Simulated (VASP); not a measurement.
# TiRhC (P4/mmm) in VASP: notebook, part 2 of 2

VASP 6.6.1. Earlier steps stand in the parts before.

**3. Single point, PBE (species swapped into the LuCoC type (P4/mmm, No. 123))**

File INCAR:

```
SYSTEM = TiRhC
ALGO = Normal ; EDIFF = 1E-6
ENCUT = 520 ; GGA = PE
ISIF = 2 ; ISMEAR = 0
LASPH = .True. ; LCHARG = .False.
LREAL = .False. ; LWAVE = .False.
NBANDS = 22 ; NELM = 100
PREC = Accurate ; SIGMA = 0.1
```

File KPOINTS:

```
k-points
0
Gamma
  6 6 6
  0 0 0
```

File POSCAR:

```
TiRhC
1.0
    3.4983368081      0.0000000000      0.0000000000
    0.0000000000      3.4983368081      0.0000000000
    0.0000000000      0.0000000000      4.0859086054
Ti Rh C
1 1 1
Direct
    0.5000000000      0.5000000000      0.0000000000
    0.0000000000      0.0000000000      0.0000000000
    0.5000000000      0.5000000000      0.5000000000
```

Potentials or basis: VASP PAW PBE potentials, release 64 (Ti_sv, Rh_pv, C).

Command:

```console
cat potpaw_PBE.64/Ti_sv/POTCAR potpaw_PBE.64/Rh_pv/POTCAR potpaw_PBE.64/C/POTCAR > POTCAR
mpirun -np 1 vasp_std > vasp.out
```

OUTCAR:

```text
SYSTEM = TiRhC
   EDIFF = 1E-6
   ENCUT = 520
   GGA = PE
   ISIF = 2
   ISMEAR = 0
   LASPH = .True.
   LREAL = .False.
   NELM = 100
   PREC = Accurate

 ion  position               nearest neighbor table
   1  0.500  0.500  0.000-   3 2.04   3 2.04   2 2.47   2 2.47   2 2.47   2 2.47
   2  0.000  0.000  0.000-   1 2.47   1 2.47   1 2.47   1 2.47
   3  0.500  0.500  0.500-   1 2.04   1 2.04

  LATTYP: Found a simple tetragonal cell.
 ALAT       =     3.4983368081
 C/A-ratio  =     1.1679574694

  Lattice vectors:

 A1 = (   3.4983368081,   0.0000000000,   0.0000000000)
 A2 = (   0.0000000000,   3.4983368081,   0.0000000000)
 A3 = (   0.0000000000,   0.0000000000,   4.0859086054)

Analysis of symmetry for initial positions (statically):
=====================================================================
 Subroutine PRICEL returns:
 Original cell was already a primitive cell.

 Routine SETGRP: Setting up the symmetry group for a
 simple tetragonal supercell.

[... 165 lines left out ...]
  ---------------------------------------------------
  free energy    TOTEN  =       -19.89745026 eV

  energy without entropy =      -19.87862705  energy(sigma->0) =      -19.88803865

 E-fermi :   5.6234     XC(G=0): -10.9012

 val. band max:        5.6102426104   @ k =   0.5000   0.3333   0.0000
 cond. band min:       5.6371218393   @ k =   0.1667   0.0000   0.5000
 fundamental gap:      0.0268792288
 Fermi energy:         5.6233758337

 k-point     1 :       0.0000    0.0000    0.0000
  band No.  band energies     occupation
      1     -51.1586      2.00000
      2     -40.5561      2.00000
      3     -40.5561      2.00000
      4     -40.2463      2.00000
      5     -27.5111      2.00000
      6     -27.5111      2.00000
[... 589 lines left out ...]
     21       9.5332      0.00000
     22       9.5474      0.00000

 [... further k-points ...]

------------------------ aborting loop because EDIFF is reached ----------------------------------------

  FORCE on cell =-STRESS in cart. coord.  units (eV):
  Direction    XX          YY          ZZ          XY          YZ          ZX
  --------------------------------------------------------------------------------------
  -------------------------------------------------------------------------------------
  Total       -0.0037827     -0.0037827      0.0116554      0.0000000      0.0000000      0.0000000
  in kB       -0.1211990     -0.1211990      0.3734457      0.0000000      0.0000000      0.0000000
  external PRESSURE =       0.0436826 kB  Pullay stress =       0.0000000 kB

 VOLUME and BASIS-vectors are now :
 -----------------------------------------------------------------------------
  energy-cutoff  :      520.00
  volume of cell :       50.00
      direct lattice vectors                 reciprocal lattice vectors
     3.498336808  0.000000000  0.000000000     0.285850121  0.000000000  0.000000000
     0.000000000  3.498336808  0.000000000     0.000000000  0.285850121  0.000000000
     0.000000000  0.000000000  4.085908605     0.000000000  0.000000000  0.244743605

 POSITION                                       TOTAL-FORCE (eV/Angst)
 -----------------------------------------------------------------------------------
      1.74917      1.74917      0.00000         0.000000      0.000000      0.000000
      0.00000      0.00000      0.00000         0.000000      0.000000      0.000000
      1.74917      1.74917      2.04295         0.000000      0.000000      0.000000
 -----------------------------------------------------------------------------------
    total drift:                                0.000000      0.000000     -0.000000

  FREE ENERGIE OF THE ION-ELECTRON SYSTEM (eV)
  ---------------------------------------------------
  free  energy   TOTEN  =       -19.8974502561 eV

  energy  without entropy=      -19.8786270477  energy(sigma->0) =      -19.88803865
```

OSZICAR:

```text
N       E                     dE             d eps       ncg     rms          rms(c)
DAV:   1     0.343720523926E+03    0.34372E+03   -0.16785E+04  1768   0.153E+03
DAV:   2     0.400779851014E+01   -0.33971E+03   -0.32631E+03  1862   0.469E+02
DAV:   3    -0.219140241266E+02   -0.25922E+02   -0.24460E+02  3056   0.113E+02
DAV:   4    -0.230367729114E+02   -0.11227E+01   -0.11148E+01  2012   0.202E+01
DAV:   5    -0.230878541845E+02   -0.51081E-01   -0.51071E-01  2588   0.341E+00    0.154E+01
DAV:   6    -0.224757618637E+02    0.61209E+00   -0.29420E+01  2312   0.409E+01    0.111E+01
DAV:   7    -0.199815244652E+02    0.24942E+01   -0.74709E+00  2210   0.195E+01    0.487E+00
DAV:   8    -0.199639324870E+02    0.17592E-01   -0.69266E-01  2012   0.701E+00    0.346E+00
DAV:   9    -0.198949718442E+02    0.68961E-01   -0.30442E-01  2096   0.456E+00    0.111E+00
DAV:  10    -0.199012586278E+02   -0.62868E-02   -0.28649E-02  2396   0.169E+00    0.723E-01
DAV:  11    -0.198974684343E+02    0.37902E-02   -0.25975E-02  2100   0.170E+00    0.144E-01
DAV:  12    -0.198974759161E+02   -0.74818E-05   -0.19556E-03  2068   0.495E-01    0.119E-01
DAV:  13    -0.198974489804E+02    0.26936E-04   -0.38498E-04  2228   0.198E-01    0.190E-02
DAV:  14    -0.198974524364E+02   -0.34560E-05   -0.24869E-05  2234   0.387E-02    0.113E-02
DAV:  15    -0.198974506541E+02    0.17823E-05   -0.28395E-06  1962   0.148E-02    0.229E-03
DAV:  16    -0.198974502561E+02    0.39796E-06   -0.20431E-07   904   0.380E-03
   1 F= -.19897450E+02 E0= -.19888039E+02  d E =-.188232E-01
```

stdout:

```text
POSCAR found type information on POSCAR TiRhC
 POSCAR found :  3 types and       3 ions
 scaLAPACK will be used
 LDA part: xc-table for (Slater+PW92), standard interpolation
 POSCAR, INCAR and KPOINTS ok, starting setup
 FFT: planning ... GRIDC
 FFT: planning ... GRID_SOFT
 FFT: planning ... GRID
 WAVECAR not read
 entering main loop
```

Run time: 20 s. Hardware: 1 thread of Intel Xeon 6975P-C (Granite Rapids), shared host; peak memory 0.18 GiB.

What came out:

```yaml
Free_energy: -19.8975 eV
Pressure: 0.0 GPa
Band_gap_on_the_k_mesh: none (metal or under the smearing width)
```
